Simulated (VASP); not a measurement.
Method: PBEsol GGA, VASP's PBE PAW potentials (set 64) (plane waves; VASP 6.6.1).

The input files of a VASP run:

File POSCAR:
```
SnS
1
    3.9886828946    -0.0000000000     0.0000000000
   -0.0000000000     4.2291058475     0.0000000000
    0.0000000000     0.0000000000    11.1217843389
Sn S
4 4
Direct
  0.2500000000   0.3867806098   0.6185021893
  0.2500000000   0.1132193902   0.1185021893
  0.7500000000   0.6132193902   0.3814978107
  0.7500000000   0.8867806098   0.8814978107
  0.2500000000   0.0264228328   0.3527664284
  0.2500000000   0.4735771672   0.8527664284
  0.7500000000   0.9735771672   0.6472335716
  0.7500000000   0.5264228328   0.1472335716
```

### INCAR
```
SYSTEM = SnS
LOPTICS = .TRUE.
CSHIFT = 0.1
LREAL = .FALSE.   # projection in real space or not
ISMEAR = 0   # Gaussian
LWAVE = .FALSE.
EDIFF = 1E-7   # SCF stop (eV)
NEDOS = 1001   # DOS grid
LMAXMIX = 4
ENCUT = 400   # plane-wave cut-off (eV)
LCHARG = .FALSE.
LASPH = .TRUE.   # aspherical one-centre terms
NELM = 100
ALGO = Normal   # blocked Davidson
PREC = Accurate
GGA = PS
SIGMA = 0.01
NBANDS = 144
```

KPOINTS:
```
Automatic mesh
0
Gamma
13 12 5
0 0 0
```

POTCAR, in this order: Sn_d S (PBE.64 set). Program: vasp_std.

The resulting files:

File OUTCAR:
```
 ion  position               nearest neighbor table
   1  0.250  0.387  0.619-   6 2.63   7 2.67   7 2.67   7 3.20   7 3.20   3 3.44   3 3.44
   2  0.250  0.113  0.119-   5 2.63   8 2.67   8 2.67   8 3.20   8 3.20   4 3.44   4 3.44
   3  0.750  0.613  0.381-   8 2.63   5 2.67   5 2.67   5 3.20   5 3.20   1 3.44   1 3.44
   4  0.750  0.887  0.881-   7 2.63   6 2.67   6 2.67   6 3.20   6 3.20   2 3.44   2 3.44
   5  0.250  0.026  0.353-   2 2.63   3 2.67   3 2.67   3 3.20   3 3.20
   6  0.250  0.474  0.853-   1 2.63   4 2.67   4 2.67   4 3.20   4 3.20
   7  0.750  0.974  0.647-   4 2.63   1 2.67   1 2.67   1 3.20   1 3.20
   8  0.750  0.526  0.147-   3 2.63   2 2.67   2 2.67   2 3.20   2 3.20
  LATTYP: Found a simple orthorhombic cell.
 ALAT       =     3.9886828946
 B/A-ratio  =     1.0602762765
 C/A-ratio  =     2.7883350552
 Subroutine PRICEL returns:
 Original cell was already a primitive cell.
 Subroutine GETGRP returns: Found  8 space group operations
The static configuration has the point symmetry S_2 .
 The point group associated with its full space group is D_2h.
The dynamic configuration has the point symmetry S_2 .
 Subroutine INISYM returns: Found  8 space group operations
 Subroutine IBZKPT returns following result:
 Found    147 irreducible k-points:

 Following reciprocal coordinates:
            Coordinates               Weight
  0.000000  0.000000  0.000000      1.000000
  0.076923  0.000000  0.000000      2.000000
  0.153846  0.000000  0.000000      2.000000
  0.230769  0.000000  0.000000      2.000000
  0.307692  0.000000  0.000000      2.000000
  0.384615  0.000000  0.000000      2.000000
  0.461538  0.000000  0.000000      2.000000
  0.000000  0.083333  0.000000      2.000000
  0.076923  0.083333  0.000000      4.000000
  0.153846  0.083333  0.000000      4.000000
  0.230769  0.083333  0.000000      4.000000
  0.307692  0.083333  0.000000      4.000000
  0.384615  0.083333  0.000000      4.000000
  0.461538  0.083333  0.000000      4.000000
  0.000000  0.166667  0.000000      2.000000
  0.076923  0.166667  0.000000      4.000000
  0.153846  0.166667  0.000000      4.000000
  0.230769  0.166667  0.000000      4.000000
  0.307692  0.166667  0.000000      4.000000
  0.384615  0.166667  0.000000      4.000000
  0.461538  0.166667  0.000000      4.000000
  0.000000  0.250000  0.000000      2.000000
  0.076923  0.250000  0.000000      4.000000
  0.153846  0.250000  0.000000      4.000000
  0.230769  0.250000  0.000000      4.000000
  0.307692  0.250000  0.000000      4.000000
  0.384615  0.250000  0.000000      4.000000
  0.461538  0.250000  0.000000      4.000000
  0.000000  0.333333  0.000000      2.000000
  0.076923  0.333333  0.000000      4.000000
  0.153846  0.333333  0.000000      4.000000
  0.230769  0.333333  0.000000      4.000000
  0.307692  0.333333  0.000000      4.000000
  0.384615  0.333333  0.000000      4.000000
  0.461538  0.333333  0.000000      4.000000
  0.000000  0.416667  0.000000      2.000000
  0.076923  0.416667  0.000000      4.000000
  0.153846  0.416667  0.000000      4.000000
  0.230769  0.416667  0.000000      4.000000
  0.307692  0.416667  0.000000      4.000000
   k-points           NKPTS =    147   k-points in BZ     NKDIM =    147   number of bands    NBANDS=    144
   number of dos      NEDOS =   1001   number of ions     NIONS =      8
   total plane-waves  NPLWV =  62720
   dimension x,y,z NGX =    28 NGY =   28 NGZ =   80
   dimension x,y,z NGXF=    56 NGYF=   56 NGZF=  160
   ions per type =               4   4
   PREC   = accura    normal or accurate (medium, high low for compatibility)
   ISTART =      0    job   : 0-new  1-cont  2-samecut
   ICHARG =      2    charge: 1-file 2-atom 10-const
   ISPIN  =      1    spin polarized calculation?
...
```

File OSZICAR:
```
       N       E                     dE             d eps       ncg     rms          rms(c)
DAV:   1     0.787900284848E+03    0.78790E+03   -0.19481E+04 53560   0.645E+02
DAV:   2     0.111160452528E+03   -0.67674E+03   -0.58942E+03 42384   0.242E+02
DAV:   3    -0.317273285162E+02   -0.14289E+03   -0.13712E+03 48328   0.799E+01
DAV:   4    -0.393226313151E+02   -0.75953E+01   -0.75578E+01 49832   0.195E+01
DAV:   5    -0.394661880298E+02   -0.14356E+00   -0.14351E+00 52896   0.283E+00    0.115E+01
DAV:   6    -0.384269200411E+02    0.10393E+01   -0.83533E-02 65880   0.275E+00    0.726E+00
DAV:   7    -0.383895462748E+02    0.37374E-01   -0.24987E-01 59256   0.952E-01    0.240E+00
DAV:   8    -0.383833039326E+02    0.62423E-02   -0.18708E-02 58456   0.463E-01    0.245E-01
DAV:   9    -0.383830569018E+02    0.24703E-03   -0.30225E-03 50832   0.147E-01    0.154E-01
DAV:  10    -0.383831040333E+02   -0.47131E-04   -0.36242E-04 55152   0.427E-02    0.664E-02
DAV:  11    -0.383831421846E+02   -0.38151E-04   -0.50390E-05 53640   0.198E-02    0.200E-02
DAV:  12    -0.383831362634E+02    0.59212E-05   -0.40948E-06 58504   0.105E-02    0.593E-03
DAV:  13    -0.383831368282E+02   -0.56479E-06   -0.18100E-06 51432   0.347E-03    0.239E-03
DAV:  14    -0.383831367796E+02    0.48620E-07   -0.20601E-07 46912   0.110E-03
   1 F= -.38383137E+02 E0= -.38383137E+02  d E =-.703238E-40
 imaginary and real dielectric function
```

OUTCAR:
```
------------------------ aborting loop because EDIFF is reached ----------------------------------------
  FORCE on cell =-STRESS in cart. coord.  units (eV):
  Direction    XX          YY          ZZ          XY          YZ          ZX
  --------------------------------------------------------------------------------------
  Total       -0.0454406      0.1787278     -0.1349028      0.0000000      0.0000000      0.0000000
  in kB       -0.3880630      1.5263361     -1.1520704      0.0000000      0.0000000      0.0000000
  external PRESSURE =      -0.0045991 kB  Pullay stress =       0.0000000 kB
  volume of cell :      187.61
      direct lattice vectors                 reciprocal lattice vectors
     3.988682895  0.000000000  0.000000000     0.250709326  0.000000000  0.000000000
     0.000000000  4.229105847  0.000000000     0.000000000  0.236456602  0.000000000
     0.000000000  0.000000000 11.121784339     0.000000000  0.000000000  0.089913630
  FREE ENERGIE OF THE ION-ELECTRON SYSTEM (eV)
  ---------------------------------------------------
  free  energy   TOTEN  =       -38.3831367796 eV

  energy  without entropy=      -38.3831367796  energy(sigma->0) =      -38.38313678

 plasma frequency squared (from intraband transitions) (eV^2)
  --------------------------------------------------------------------------------------
       0.000       0.000       0.000
       0.000       0.000       0.000
       0.000       0.000       0.000

 plasma frequency squared (from interband transitions, int dw w eps(2)(w)) (eV^2)
  --------------------------------------------------------------------------------------
     380.903       0.000       0.000      -0.000       0.000       0.000
       0.000       0.000     380.211       0.000       0.000       0.000
       0.000       0.000       0.000       0.000     381.394       0.000
```
(Selected blocks of OUTCAR.)

**OUTCAR**
```
 val. band max:        6.5364272558   @ k =   0.0000   0.4167   0.0000

 cond. band min:       7.1595390792   @ k =   0.3077   0.0000   0.0000


 Fermi energy:         6.6266003017

 k-point     1 :       0.0000    0.0000    0.0000
  band No.  band energies     occupation
      1     -14.7466      2.00000
      2     -14.7245      2.00000
      3     -14.7221      2.00000
      4     -14.7147      2.00000
      5     -14.7099      2.00000
      6     -14.7054      2.00000
      7     -14.7043      2.00000
      8     -14.7032      2.00000
      9     -14.7031      2.00000
     10     -14.7012      2.00000
     11     -14.6961      2.00000
     12     -14.6885      2.00000
     13     -14.6845      2.00000
     14     -14.6772      2.00000
     15     -14.6570      2.00000
     16     -14.6534      2.00000
     17     -14.6420      2.00000
     18     -14.6403      2.00000
     19     -14.6298      2.00000
     20     -14.6158      2.00000
     21      -7.5329      2.00000
     22      -7.1570      2.00000
     23      -6.2466      2.00000
     24      -5.6526      2.00000
     25      -0.8074      2.00000
     26       0.3679      2.00000
     27       0.7136      2.00000
     28       1.7181      2.00000
     29       1.7449      2.00000
     30       2.7489      2.00000
     31       2.7980      2.00000
     32       2.8614      2.00000
     33       3.2009      2.00000
     34       3.3088      2.00000
     35       3.8770      2.00000
     36       4.2793      2.00000
     37       4.4726      2.00000
     38       5.1733      2.00000
     39       5.6894      2.00000
     40       5.8056      2.00000
     41       7.1962      0.00000
     42       9.4197      0.00000
     43       9.4422      0.00000
     44       9.5623      0.00000
     45       9.8978      0.00000
     46      10.2156      0.00000
     47      10.7786      0.00000
     48      11.3825      0.00000
     49      11.5640      0.00000
     50      11.6583      0.00000
     51      12.1511      0.00000
...
```

The dielectric response may not be converged in the k-mesh; for small gaps it tends to come out too large. Unless said otherwise, spin-orbit coupling is left out, though it shifts the bands of the heavy elements here.

The compound is SnS in the sg62 structure. It was relaxed first.
